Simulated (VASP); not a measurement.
Here is the system:

```
NSi63
1.0
   10.93707     0.00000     0.00000
    0.00000    10.93707     0.00000
    0.00000     0.00000    10.93707
Si N
63 1
Cartesian
  5.46854   0.00000   0.00000
  6.83567   1.36713   1.36713
  8.20281   2.73427   0.00000
  9.56994   4.10140   1.36713
  8.20281   0.00000   2.73427
  9.56994   1.36713   4.10140
  0.00000   0.00000   0.00000
  1.36713   1.36713   1.36713
  2.73427   2.73427   0.00000
  4.10140   4.10140   1.36713
  5.46854   5.46854   0.00000
  6.83567   6.83567   1.36713
  8.20281   8.20281   0.00000
  9.56994   9.56994   1.36713
  2.73427   0.00000   2.73427
  4.10140   1.36713   4.10140
  5.46854   2.73427   2.73427
  6.78717   4.06511   4.11604
  8.20281   5.46854   2.73427
  9.56994   6.83567   4.10140
  5.46854   0.00000   5.46854
  6.83567   1.36713   6.83567
  8.20281   2.73427   5.46854
  9.56994   4.10140   6.83567
  8.20281   0.00000   8.20281
  9.56994   1.36713   9.56994
  0.00000   5.46854   0.00000
  1.36713   6.83567   1.36713
  2.73427   8.20281   0.00000
  4.10140   9.56994   1.36713
  0.00000   2.73427   2.73427
  1.36713   4.10140   4.10140
  2.73427   5.46854   2.73427
  4.05461   6.80530   4.07753
  5.46854   8.20281   2.73427
  6.83567   9.56994   4.10140
  0.00000   0.00000   5.46854
  1.36713   1.36713   6.83567
  2.73427   2.73427   5.46854
  4.13710   4.05212   6.79787
  6.86444   6.80566   6.82985
  8.20281   8.20281   5.46854
  9.56994   9.56994   6.83567
  2.73427   0.00000   8.20281
  4.10140   1.36713   9.56994
  5.46854   2.73427   8.20281
  6.83567   4.10140   9.56994
  8.20281   5.46854   8.20281
  9.56994   6.83567   9.56994
  0.00000   8.20281   2.73427
  1.36713   9.56994   4.10140
  0.00000   5.46854   5.46854
  1.36713   6.83567   6.83567
  2.73427   8.20281   5.46854
  4.10140   9.56994   6.83567
  0.00000   2.73427   8.20281
  1.36713   4.10140   9.56994
  2.73427   5.46854   8.20281
  4.10140   6.83567   9.56994
  5.46854   8.20281   8.20281
  6.83567   9.56994   9.56994
  0.00000   8.20281   8.20281
  1.36713   9.56994   9.56994
  5.44748   5.47255   5.42969
```
Cell charge -2.

The numbers are results of PBE GGA, VASP's PBE PAW potentials (set 64) (plane waves; VASP), not measurements. Run with PREC = Normal, LREAL = Auto, ISYM = 0, NELECT = 259.0, EDIFF = 1E-5, 400 eV cut-off, 1×1×1 Γ-centred mesh, Gaussian smearing of 0.050 eV, potentials Si N. Starting moments (MAGMOM): 64*0.0156. The cell's moment is fixed (NUPDOWN = 1).

The cell is charged, with a uniform compensating background. The supercell is sampled at Γ alone, which is coarse: total energies, pressure and levels can be off, energies of defects by several tenths of an eV.

Question: The ions are relaxed. What does this cell relax into?

Answer: 
```
NSi63
1.0
   10.93707     0.00000     0.00000
    0.00000    10.93707     0.00000
    0.00000     0.00000    10.93707
Si N
63 1
Direct
  0.49995   0.99983   0.99979
  0.62401   0.12779   0.12766
  0.74934   0.25046   0.00056
  0.87203   0.37573   0.12776
  0.74925   0.00045   0.25052
  0.87190   0.12793   0.37585
  0.00000   0.99995   0.99999
  0.12489   0.12494   0.12493
  0.25050   0.25042   0.99915
  0.37533   0.37505   0.12564
  0.49995   0.49987   0.99982
  0.62455   0.62456   0.12598
  0.74948   0.74931   0.99946
  0.87510   0.87496   0.12490
  0.25045   0.99894   0.25045
  0.37530   0.12565   0.37516
  0.50074   0.25660   0.25666
  0.60727   0.39157   0.39204
  0.74279   0.49863   0.25701
  0.87394   0.62447   0.37527
  0.49998   0.99974   0.49995
  0.62466   0.12585   0.62462
  0.74275   0.25685   0.49893
  0.87399   0.37508   0.62445
  0.74954   0.99915   0.74946
  0.87511   0.12495   0.87508
  0.99984   0.49988   0.99977
  0.12759   0.62407   0.12748
  0.25053   0.74915   0.00038
  0.37577   0.87182   0.12760
  0.99913   0.25044   0.25051
  0.12569   0.37501   0.37534
  0.25647   0.50067   0.25647
  0.39168   0.60771   0.39166
  0.49871   0.74284   0.25677
  0.62445   0.87350   0.37535
  0.99982   0.99997   0.49988
  0.12774   0.12777   0.62403
  0.25677   0.25651   0.50071
  0.39221   0.39140   0.60723
  0.60810   0.60793   0.60779
  0.74327   0.74298   0.50106
  0.87235   0.87192   0.62419
  0.25059   0.00038   0.74929
  0.37590   0.12789   0.87198
  0.49900   0.25677   0.74285
  0.62453   0.37512   0.87392
  0.74319   0.50094   0.74309
  0.87219   0.62417   0.87219
  0.00054   0.74919   0.25043
  0.12760   0.87184   0.37581
  0.99993   0.49985   0.49996
  0.12603   0.62450   0.62460
  0.25679   0.74281   0.49874
  0.37544   0.87344   0.62445
  0.00061   0.25043   0.74930
  0.12779   0.37570   0.87196
  0.25713   0.49852   0.74267
  0.37540   0.62450   0.87366
  0.50131   0.74290   0.74302
  0.62423   0.87187   0.87221
  0.99948   0.74927   0.74949
  0.12490   0.87495   0.87510
  0.49973   0.49967   0.49959
```
Cell charge -2. The cell ends with 1.00 μB, on the first 30 sites 0.00 0.00 0.00 0.00 0.00 0.00 0.00 0.00 0.00 0.00 0.00 0.00 0.00 0.00 0.00 0.00 0.00 0.00 0.01 0.00 0.00 0.00 0.00 0.00 0.00 0.00 0.00 0.00 0.00 0.00 μB.

Question: How much energy does the relaxation gain?

Answer: The energy (σ→0) changes by -22.6 meV/atom, in 12 ionic steps.

The cell is a supercell with a defect, built from Si (diamond): N_Si, charge -2. The site moments near zero show that the unpaired electron is spread over the cell, as in silicon's conduction band, and not bound at the defect. So this run doesn't show that N_Si has a stable -2 state.
